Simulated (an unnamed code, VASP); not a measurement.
## Sn2C: VASP beside the unnamed code

Wanted: the spread between two codes on one cell, functional and k mesh. The cell is generated by rule, not measured, and may not be a known phase. The cell is taken from a series of runs on this material, whose earlier steps may have relaxed, scaled, displaced or heated it; both programs get it as it stands.

Calculated with the unnamed code; plane waves, with VASP 6.6.1 beside it; PBEsol.

The structure was built from a prototype and need not be the compound's stable phase.

## (1) The structure

Symmetry: P222, No. 16, orthorhombic system. The conventional cell has a = 5.021 Å, b = 7.101 Å, c = 7.101 Å, α = 90.00°, β = 90.00°, γ = 90.00°. C has 4 Sn at 2.15 to 2.20 Å nearest. Nearest to Sn lie 2 C at 2.16 Å. Nearest to Sn lie 2 C at 2.19 Å. Nearest to Sn lie 2 C at 2.20 Å. Sn has 2 C at 2.15 Å nearest. Farther neighbours are not listed.

Structure file:

```
C Sn
1.0
    -5.02130    0.00000    0.00000
     0.00000   -5.02130   -5.02130
     0.00000   -5.02130    5.02130
C Sn
4 8
Direct
  0.00000 0.49724 0.50491
  0.00000 0.00276 0.99509
  0.50000 0.00276 0.50491
  0.50000 0.49724 0.99509
  0.75000 0.25000 0.49786
  0.75000 0.75000 0.00214
  0.25000 0.99880 0.25000
  0.25000 0.50120 0.75000
  0.25000 0.99880 0.75000
  0.25000 0.50120 0.25000
  0.75000 0.75000 0.49786
  0.75000 0.25000 0.00214
```

## (2) VASP: single point, PBEsol, pair 1

With cell and atoms fixed, the geometry can't cause a difference; cores, projectors, grids and the points listed under the comparison can.

Lines of VASP's logs that name or quote its potential files are left out.

Input file INCAR:

```
SYSTEM = Sn2C
PREC = Accurate
ENCUT = 600
EDIFF = 1E-06
NELM = 120
ISMEAR = 1
SIGMA = 0.2
LREAL = .FALSE.
ALGO = Normal
GGA = PS
NBANDS = 79
LORBIT = 11
LWAVE = .FALSE.
LCHARG = .FALSE.
ISIF = 2
LASPH = .TRUE.
GGA_COMPAT = .FALSE.
KPAR = 2
```

Input file POSCAR:

```
Sn2C
1.0
   -5.0213021337      0.0000000000      0.0000000000
    0.0000000000     -5.0213021337     -5.0213021337
    0.0000000000     -5.0213021337      5.0213021337
C Sn
4 8
Direct
    1.0000000000      0.4972378731      0.5049091466
    1.0000000000      0.0027621269      0.9950908534
    0.5000000000      0.0027621269      0.5049091466
    0.5000000000      0.4972378731      0.9950908534
    0.7500000000      0.2500000000      0.4978610634
    0.7500000000      0.7500000000      0.0021389366
    0.2500000000      0.9987965293      0.2500000000
    0.2500000000      0.5012034707      0.7500000000
    0.2500000000      0.9987965293      0.7500000000
    0.2500000000      0.5012034707      0.2500000000
    0.7500000000      0.7500000000      0.4978610634
    0.7500000000      0.2500000000      0.0021389366
```

Input file KPOINTS:

```
Automatic mesh
0
Gamma
8 6 6
0 0 0
```

PAW data sets: C and Sn_d (PBE family, release 64).

Command:

```console
mpirun -np 2 vasp_std
```

Numbers of over 12 decimals in the logs are rounded to 6 here.

The program printed:

```text
[banner, memory and clock lines left out]
running    2 mpi-ranks, on    1 nodes
 distrk:  each k-point on    1 cores,    2 groups
 distr:  one band on    1 cores,    1 groups

 POSCAR found type information on POSCAR C Sn
 POSCAR found :  2 types and      12 ions
|                                                                             |
|               ----> ADVICE to this user running VASP <----                  |
|                                                                             |
|     You enforced a specific xc type in the INCAR file but a different       |
|     [... a line on the potential file left out ...]
|     I HOPE YOU KNOW WHAT YOU ARE DOING!                                     |
|                                                                             |

 LDA part: xc-table for (Slater+PW92), standard interpolation
 POSCAR, INCAR and KPOINTS ok, starting setup
 FFT: planning ... GRIDC
 FFT: planning ... GRID_SOFT
 FFT: planning ... GRID
 WAVECAR not read
 entering main loop
       N       E                     dE             d eps       ncg     rms          rms(c)
DAV:   1     0.173150698921E+04    0.17315E+04   -0.63317E+04 13703   0.272E+03
DAV:   2     0.293162476734E+03   -0.14383E+04   -0.13938E+04 12640   0.797E+02
DAV:   3    -0.292260563430E+02   -0.32239E+03   -0.30761E+03 13425   0.267E+02
DAV:   4    -0.630778977115E+02   -0.33852E+02   -0.32470E+02 15008   0.840E+01
DAV:   5    -0.647837509113E+02   -0.17059E+01   -0.16839E+01 14518   0.179E+01    0.140E+01
DAV:   6    -0.581875969594E+02    0.65962E+01   -0.23904E+01 16543   0.209E+01    0.561E+00
DAV:   7    -0.584107850705E+02   -0.22319E+00   -0.49207E+00 13804   0.802E+00    0.349E+00
DAV:   8    -0.583819047808E+02    0.28880E-01   -0.10657E+00 17482   0.393E+00    0.121E+00
DAV:   9    -0.583365219615E+02    0.45383E-01   -0.15580E-01 15371   0.196E+00    0.258E-01
DAV:  10    -0.583396732941E+02   -0.31513E-02   -0.38315E-02 14176   0.934E-01    0.121E-01
DAV:  11    -0.583397418151E+02   -0.68521E-04   -0.16383E-03 15931   0.362E-01    0.581E-02
DAV:  12    -0.583397013667E+02    0.40448E-04   -0.29078E-04 18652   0.906E-02    0.239E-02
DAV:  13    -0.583397071988E+02   -0.58321E-05   -0.77990E-05 16191   0.374E-02    0.179E-02
DAV:  14    -0.583397020964E+02    0.51024E-05   -0.12836E-05 13017   0.208E-02    0.629E-03
DAV:  15    -0.583397015991E+02    0.49734E-06   -0.36881E-06 10647   0.909E-03
   1 F= -.58339702E+02 E0= -.58336402E+02  d E =-.989852E-02
```

Parts of OUTCAR (step 2):

```text
ion  position               nearest neighbor table
   1  0.000  0.497  0.505-   8 2.15   5 2.16  11 2.19  10 2.20
   2  0.000  0.003  0.995-   9 2.15  12 2.16   6 2.19   7 2.20
   3  0.500  0.003  0.505-   9 2.15   5 2.16  11 2.19   7 2.20
   4  0.500  0.497  0.995-   8 2.15  12 2.16   6 2.19  10 2.20
   5  0.750  0.250  0.498-   1 2.16   3 2.16  12 3.52  10 3.55   7 3.55   7 3.55  10 3.55  11 3.55
                            11 3.55   9 3.56   9 3.56   8 3.56   8 3.56  12 3.58
   6  0.750  0.750  0.002-   2 2.19   4 2.19  11 3.52  10 3.54   7 3.54   7 3.54  10 3.54  12 3.55
                            12 3.55   8 3.55   8 3.55   9 3.55   9 3.55  11 3.58
   7  0.250  0.999  0.250-   2 2.20   3 2.20  10 3.53   6 3.54  11 3.54   6 3.54  11 3.54   5 3.55
                             5 3.55  12 3.55  12 3.55   9 3.55   9 3.55  10 3.57
   8  0.250  0.501  0.750-   4 2.15   1 2.15   9 3.53  10 3.55  10 3.55  11 3.55   6 3.55   6 3.55
                            11 3.55  12 3.56  12 3.56   5 3.56   5 3.56   9 3.57
   9  0.250  0.999  0.750-   3 2.15   2 2.15   8 3.53   7 3.55   7 3.55  11 3.55   6 3.55   6 3.55
                            11 3.55   5 3.56   5 3.56  12 3.56  12 3.56   8 3.57
  10  0.250  0.501  0.250-   1 2.20   4 2.20   7 3.53   6 3.54  11 3.54   6 3.54  11 3.54   5 3.55
                             5 3.55  12 3.55  12 3.55   8 3.55   8 3.55   7 3.57
  11  0.750  0.750  0.498-   1 2.19   3 2.19   6 3.52   7 3.54  10 3.54   7 3.54  10 3.54   5 3.55
                             5 3.55   8 3.55   8 3.55   9 3.55   9 3.55   6 3.58
  12  0.750  0.250  0.002-   2 2.16   4 2.16   5 3.52   7 3.55  10 3.55   7 3.55  10 3.55   6 3.55
                             6 3.55   8 3.56   8 3.56   9 3.56   9 3.56   5 3.58

  LATTYP: Found a simple tetragonal cell.
 ALAT       =     7.1011935783
 C/A-ratio  =     0.7071067812

 Subroutine GETGRP returns: Found  4 space group operations
 (whereof  1 operations were pure point group operations)

The static configuration has the point symmetry C_1 .
 The point group associated with its full space group is D_2 .

 Found     80 irreducible k-points:

   k-points           NKPTS =     80   k-points in BZ     NKDIM =     80   number of bands    NBANDS=     79

   dimension x,y,z NGX =    40 NGY =   60 NGZ =   60
   dimension x,y,z NGXF=    80 NGYF=  120 NGZF=  120

   ENCUT  =  600.0 eV  44.10 Ry    6.64 a.u.  10.03 14.18 14.18*2*pi/ulx,y,z

   NELECT =     128.0000    total number of electrons

 k-points in reciprocal lattice and weights: Automatic mesh
   0.00000000  0.00000000  0.00000000       0.003
   0.12500000  0.00000000  0.00000000       0.007
   0.25000000  0.00000000  0.00000000       0.007
   0.37500000  0.00000000  0.00000000       0.007
   0.50000000  0.00000000  0.00000000       0.003
   0.00000000  0.16666667  0.00000000       0.007
   0.00000000  0.00000000  0.16666667       0.007
   0.12500000  0.16666667  0.00000000       0.014
   0.12500000  0.00000000  0.16666667       0.014
[...]
0.37500000  0.50000000  0.50000000       0.007
   0.50000000  0.50000000  0.50000000       0.003

 average (electrostatic) potential at core
       1 -48.3336       2 -48.3336       3 -48.3336       4 -48.3336       5 -99.4739
       6 -99.4346       7 -99.4189       8 -99.4891       9 -99.4891      10 -99.4189
      11 -99.4346      12 -99.4739

 E-fermi :   7.3900

 k-point     1 :       0.0000    0.0000    0.0000
  band No.  band energies     occupation
    ...
     59       4.1217      2.00000
     60       4.7048      2.00000
     61       4.7074      2.00000
     62       6.2844      2.00000
     63       6.2960      2.00000
     64       8.9677     -0.00000
     65       9.0125     -0.00000
     66       9.1057     -0.00000
     67       9.1061     -0.00000
     68       9.1136     -0.00000
    ...

 k-point     2 :       0.1250    0.0000    0.0000
  band No.  band energies     occupation
    ...
     59       4.3429      2.00000
     60       4.5430      2.00000
     61       5.7648      2.00000
     62       6.4215      2.00000
     63       6.4297      2.00000
     64       8.5884     -0.00000
     65       8.5885     -0.00000
     66       8.5909     -0.00000
     67       8.9031     -0.00000
     68       8.9444     -0.00000
    ...

 k-point     3 :       0.2500    0.0000    0.0000
  band No.  band energies     occupation
    ...
     59       5.3143      2.00000
     60       5.5708      2.00000
     61       6.6616      2.00000
     62       6.6647      2.00000
     63       6.9633      2.01014
     64       7.6115     -0.06596
     65       8.1345     -0.00000
     66       8.1434     -0.00000
     67       8.7429     -0.00000
     68       8.8185     -0.00000
    ...

  Total        0.1899862     -0.2261471     -0.2261471      0.0000000     -0.0682530      0.0000000
  in kB        1.2021362     -1.4309437     -1.4309437      0.0000000     -0.4318702      0.0000000
  external PRESSURE =      -0.5532504 kB  Pullay stress =       0.0000000 kB

  energy-cutoff  :      600.00
  volume of cell :      253.21
      direct lattice vectors                 reciprocal lattice vectors
    -5.021302134  0.000000000  0.000000000    -0.199151529  0.000000000  0.000000000
     0.000000000 -5.021302134 -5.021302134     0.000000000 -0.099575765 -0.099575765
     0.000000000 -5.021302134  5.021302134     0.000000000 -0.099575765  0.099575765

 POSITION                                       TOTAL-FORCE (eV/Angst)
 -----------------------------------------------------------------------------------
      0.00000     -5.03208      0.03852         0.013942     -0.002748      0.016049
      0.00000     -5.01052      4.98278         0.013942      0.002748     -0.016049
     -2.51065     -2.54917      2.52143        -0.013942     -0.016049      0.002748
     -2.51065     -7.49343      2.49987        -0.013942      0.016049     -0.002748
     -3.76598     -3.75524      1.24459        -0.000000      0.155176     -0.155176
     -3.76598     -3.77672     -3.75524        -0.000000     -0.132380      0.132380
     -1.25533     -6.27058     -3.75993        -0.000000      0.071173      0.071173
     -1.25533     -6.28267      1.24928        -0.000000     -0.094090     -0.094090
     -1.25533     -8.78124     -1.24928        -0.000000      0.094090      0.094090
     -1.25533     -3.77202     -1.26137        -0.000000     -0.071173     -0.071173
     -3.76598     -6.26589     -1.26607        -0.000000      0.132380     -0.132380
     -3.76598     -1.26607     -1.24459        -0.000000     -0.155176      0.155176
 -----------------------------------------------------------------------------------
    total drift:                                0.000000     -0.000000     -0.000000

  FREE ENERGIE OF THE ION-ELECTRON SYSTEM (eV)
  ---------------------------------------------------
  free  energy   TOTEN  =       -58.3397015991 eV

  energy  without entropy=      -58.3298030801  energy(sigma->0) =      -58.33640209

 total charge
# of ion       s       p       d       tot
------------------------------------------
    1        0.937   1.349   0.000   2.286
    2        0.937   1.349   0.000   2.286
    3        0.937   1.349   0.000   2.286
    4        0.937   1.349   0.000   2.286
    5        1.164   1.085  10.041  12.290
    6        1.173   1.050  10.038  12.261
    7        1.177   1.037  10.037  12.251
    8        1.160   1.099  10.043  12.303
    9        1.160   1.099  10.043  12.303
   10        1.177   1.037  10.037  12.251
   11        1.173   1.050  10.038  12.261
   12        1.164   1.085  10.041  12.290
--------------------------------------------------
tot         13.100  13.936  80.317 107.353

[... 3 further parts left out ...]
```

The run ends at a pressure of -0.06 GPa, with forces up to 0.22 eV/Å.

## (3) the unnamed code: single point, PBEsol, pair 1

The unnamed code runs on its default PAW (the set named soft_2) files.

The same cell, functional, mesh and smearing now go to the unnamed code, which takes its cutoff from its data sets.

Input file input.yaml:

```yaml
crystal:
  lattice:
    - [-5.0213021337, 0.0, 0.0]
    - [0.0, -5.0213021337, -5.0213021337]
    - [0.0, -5.0213021337, 5.0213021337]
  atoms:
    - { symbol: C, position: [0.0, 0.4972378731, 0.5049091466] }
    - { symbol: C, position: [0.0, 0.0027621269, -0.0049091466] }
    - { symbol: C, position: [0.5, 0.0027621269, 0.5049091466] }
    - { symbol: C, position: [0.5, 0.4972378731, -0.0049091466] }
    - { symbol: Sn, position: [0.75, 0.25, 0.4978610634] }
    - { symbol: Sn, position: [0.75, 0.75, 0.0021389366] }
    - { symbol: Sn, position: [0.25, -0.0012034707, 0.25] }
    - { symbol: Sn, position: [0.25, 0.5012034707, 0.75] }
    - { symbol: Sn, position: [0.25, -0.0012034707, 0.75] }
    - { symbol: Sn, position: [0.25, 0.5012034707, 0.25] }
    - { symbol: Sn, position: [0.75, 0.75, 0.4978610634] }
    - { symbol: Sn, position: [0.75, 0.25, 0.0021389366] }
kpoints:
  mp_grid: { grid: [8, 6, 6] }
hamiltonian:
  xc: pbesol
scf:
  occupations: { method: methfessel_paxton, width: 0.2 }
output:
  forces: true
  stress: true
  eigenvalues: true
```

Command:

```console
dft run input.yaml --threads 8 --pin off --max-ram 14336MiB --backend cpu --events-out ev --progress --plain --runs-dir out
```

The program printed:

```text
Engine: dft, aarch64-unknown-linux-gnu
Pseudopotentials: kind: paw
Pseudopotential: C, paw, valence charge 4, recommended cutoff 420 eV (normal), C.paw
Pseudopotential: Sn, paw, valence charge 14, recommended cutoff 420 eV (normal), Sn.paw
Functional definition: PBEsol
  exchange = pbesol_x
  correlation = pbesol_c
Crystal: 12 atoms, lattice volume = 253.209 Å³
Basis set: ecut = 420 eV, 4981 PW (Γ), exchange–correlation on 72×96×96 points (8 copies of the dense FFT grid, shifted against one another)
Bands: 77, of which v1, the nominal top of the filled ones, is band 64 counted from 1 (63 counted from 0)
Symmetry: 4 space group operations
Space group: P222 (ITA 16), of the structure as read, at distance tolerance 6.3e-5 Å
k-points: 80 of 288 (time reversal used)
Non-local potential: C, projectors of the file, l = 0: 2, l = 1: 2, l = 2: 1
Non-local potential: Sn, projectors of the file, l = 0: 2, l = 1: 2, l = 2: 2, l = 3: 2
PAW form: soft (Blöchl's): semilocal exchange-correlation on the pseudo side does not see the compensation charge
PAW frozen core: C, regenerated for the run's functional, and the local potential with it (the file was generated under x = pbe(κ = 0.804, μ = 0.219515), c = pbe(β = 0.066725))
PAW frozen core: Sn, regenerated for the run's functional, and the local potential with it (the file was generated under x = pbe(κ = 0.804, μ = 0.219515), c = pbe(β = 0.066725))
PAW one-centre angular grid: C, 110 points (default); XC on 64 Gauss nodes
PAW one-centre angular grid: Sn, 590 points (default); XC on 64 Gauss nodes
Initial density: superposition of atomic densities (neutral atoms: chi_scale 0, normalization atom), corrected by the library's trained network
Initial wavefunctions: pseudopotential atomic-orbital guess
Functional: x = pbesol(κ = 0.804, μ = 0.123457), c = pbesol(β = 0.046)
SCF iter   1: F=—  HF=-48570.842864 eV  |F-HF|=—  |Δ(HF+E_count)|=         —  Δρ=1.39e-2  dr2=7.86e-1  ethr=1.77e-3  ⟨swp⟩=7.6  Hψ=25368  notcnv=0
preconditioner: auto → Kerker (q_TF=auto, 2.435 Å⁻¹)  [metal: Δε(μ)=0.011 eV  Ē_g=17.618 eV  σ=0.200 eV  W_gap=0.05  n_scr=62 (ndim 8)  ℏωp=26.4 eV  f_vac=0.000  D(μ)=6.40/eV (n_scr^D=38)]
SCF iter   2: F=—  HF=-48570.700620 eV  |F-HF|=—  |Δ(HF+E_count)|=   1.42e-1  S|Δr|=    0.00e0  Δρ=6.16e-3  dr2=1.73e-1  ethr=6.14e-4  ⟨swp⟩=1.8  Hψ=7323  notcnv=0  defer=1
SCF iter   3: F=—  HF=-48570.664941 eV  |F-HF|=—  |Δ(HF+E_count)|=   3.57e-2  S|Δr|=    0.00e0  Δρ=1.11e-3  dr2=3.01e-3  ethr=1.35e-4  ⟨swp⟩=2.0  Hψ=7679  notcnv=0  defer=1
SCF iter   4: F=—  HF=-48570.664707 eV  |F-HF|=—  |Δ(HF+E_count)|=   2.34e-4  S|Δr|=    0.00e0  Δρ=2.20e-4  dr2=2.00e-4  ethr=2.35e-6  ⟨swp⟩=2.0  Hψ=7815  notcnv=0  defer=1
SCF iter   5: F=—  HF=-48570.664683 eV  |F-HF|=—  |Δ(HF+E_count)|=   2.46e-5  S|Δr|=    0.00e0  Δρ=8.65e-5  dr2=2.09e-5  ethr=1.56e-7  ⟨swp⟩=3.0  Hψ=11930  notcnv=0  defer=1
SCF iter   6: F=—  HF=-48570.664794 eV  |F-HF|=—  |Δ(HF+E_count)|=   1.12e-4  S|Δr|=    0.00e0  Δρ=1.47e-5  dr2=7.42e-7  ethr=1.64e-8  ⟨swp⟩=2.5  Hψ=10870  notcnv=0  defer=119
SCF iter   7: F=-48570.664794 eV  HF=-48570.664794 eV  |F-HF|=1.54e-8  |Δ(HF+E_count)|=   1.19e-7  S|Δr|=    0.00e0  Δρ=3.81e-6  dr2=5.38e-8  ethr=7.81e-11  ⟨swp⟩=12.1  Hψ=31163  notcnv=0
SCF 1 converged in 7 iterations: F = -48570.664794 eV  dr2 = 5.38e-8
  greatest PAW one-centre occupation: 0.992 electrons in one spin orbital (limit 2), on the Sn atom at site 9 (counted from 0), in its partial waves of l = 2
SCF converged after 7 iterations
Stability not checked: this state was not tested for a lower state beside it, because cold or Methfessel-Paxton smearing, or corrected tetrahedra, fill the levels in a way that the test cannot read (fill_not_monotonic; see scf.lower_state_search)
Free energy (F): -48570.664794 eV
Harris-Foulkes:  -48570.664794 eV  (|F-HF|=1.54e-8)
Internal energy: -48570.654850 eV  (E = F + TS)
E sigma→0 (E₀):  -48570.662308 eV
Entropy (-TS):   -0.009944 eV (-0.829 meV/atom)
Fermi energy:    10.077916 eV
--- Per-component energies (eV) ---
  E_band       = -692.514387
  E_kinetic    = 1833.781474
  E_local      = -7472.627440  (includes V_loc(G=0)·N_el)
  E_nonlocal   = -128.591345
  E_hartree    = 4478.902862
  E_xc         = -3215.364913
  E_vxc        = -1001.460419  (∫ρ·V_xc dr)
  E_paw        = -32912.199885  (= ΣΔE_a)
  E_vpaw       = -2881.435009  (= ΣTr[D̂ρ^β])
  E_aug_tail   = 0.000015  (compensation charges beyond the density's cutoff)
  E_ewald      = -11156.918738
  E_core_change = 2.363120  (= ΣΔE_core)
  E_smearing   = -0.009944  (= −TS)
  E_closure    = 0.000000  (closes the sum)
  Σ components = -48570.664794   (vs F -48570.664794, Δ=0.00e0)
--- Forces (eV/Å), atoms counted from 1 ---
  atom   1  C      0.01431903    -0.00180872     0.01283981
  atom   2  C      0.01431903     0.00180872    -0.01283981
  atom   3  C     -0.01431903    -0.01283981     0.00180872
  atom   4  C     -0.01431903     0.01283981    -0.00180872
  atom   5  Sn    -0.00000000     0.15642878    -0.15642878
  atom   6  Sn     0.00000000    -0.13333261     0.13333261
  atom   7  Sn     0.00000000     0.07169336     0.07169336
  atom   8  Sn    -0.00000000    -0.09491458    -0.09491458
  atom   9  Sn    -0.00000000     0.09491458     0.09491458
  atom  10  Sn     0.00000000    -0.07169336    -0.07169336
  atom  11  Sn     0.00000000     0.13333261    -0.13333261
  atom  12  Sn    -0.00000000    -0.15642878     0.15642878
  max |Σ_I F_I| component: 5.55e-17 eV/Å
--- Stress (GPa, compression-positive) ---
        0.192492      -0.000000       0.000000
       -0.000000      -0.069154      -0.044473
        0.000000      -0.044473      -0.069154
  P = ⅓ Tr σ = 0.0181 GPa (0.181 kbar)
--- Band table (eV; the first three rows and the last of 80) ---
  k-point 0: bands = [... 60 lower, 7.3946, 8.9758, 8.9873, 11.6519, 11.6964, 11.7988, 11.7991, 11.8062, ... 9 higher]
  k-point 1: bands = [... 60 lower, 7.7760, 9.0160, 9.2580, 11.0306, 11.1118, 11.2822, 11.3470, 11.4553, ... 9 higher]
  k-point 2: bands = [... 60 lower, 8.3807, 9.0270, 9.9725, 10.1980, 10.2056, 10.6440, 10.7167, 10.8804, ... 9 higher]
  k-point 79: bands = [... 60 lower, 8.9677, 8.9833, 8.9857, 8.9882, 11.6635, 11.6885, 11.7113, 11.7416, ... 9 higher]
```

Run time: 14 s. Hardware: 8 threads of Arm Neoverse V2, shared host; peak memory 1.6 GiB.

The column dr2 measures how far the density is from self-consistency, as an energy; F and HF (Harris–Foulkes) agree once it is small.

The run ends at a pressure of 0.02 GPa, with forces up to 0.22 eV/Å.

## (4) Differences

Known differences besides the potentials themselves: the cutoff is 420 eV in the unnamed code and 600 eV in VASP; the unnamed code makes its cores anew for this functional, VASP keeps those of its PBE data sets. Total energies have different zeros and are not compared.

The two programs side by side:

```
      quantity  unnamed  VASP  difference
pressure (GPa)    0.02  -0.06       +0.07
```

Forces on 10 of the 12 atoms, those with the largest forces and the largest differences (eV/Å; atoms numbered as in POSCAR):

```
atom        unnamed x, y, z           VASP x, y, z
  C1   0.014, -0.002, 0.013   0.014, -0.003, 0.016
  C3  -0.014, -0.013, 0.002  -0.014, -0.016, 0.003
  C4  -0.014, 0.013, -0.002  -0.014, 0.016, -0.003
 Sn5   0.000, 0.156, -0.156   0.000, 0.155, -0.155
 Sn6   0.000, -0.133, 0.133   0.000, -0.132, 0.132
 Sn8  0.000, -0.095, -0.095  0.000, -0.094, -0.094
 Sn9    0.000, 0.095, 0.095    0.000, 0.094, 0.094
Sn10  0.000, -0.072, -0.072  0.000, -0.071, -0.071
Sn11   0.000, 0.133, -0.133   0.000, 0.132, -0.132
Sn12   0.000, -0.156, 0.156   0.000, -0.155, 0.155
```

The forces differ by 1.3 meV/Å r.m.s., which is 1.6 % of the r.m.s. force of 0.079 eV/Å (both taken over all components).

[end of part 1 of 2]

[Lines on the potential files, build, host, timing and source positions are cut from VASP's logs without a mark.]

[Logs are printed without paths, hosts, clocks, repeated set-up lines and the standing remarks that a program may print on its own settings, such as how far it seeks lower states.]

[Hosts, paths, dates, database ids (printed as entryN), source tags and the programs' standing remarks are cut or masked in the printed files.]

[VASP runs that did not converge can be left out without a line of their own.]
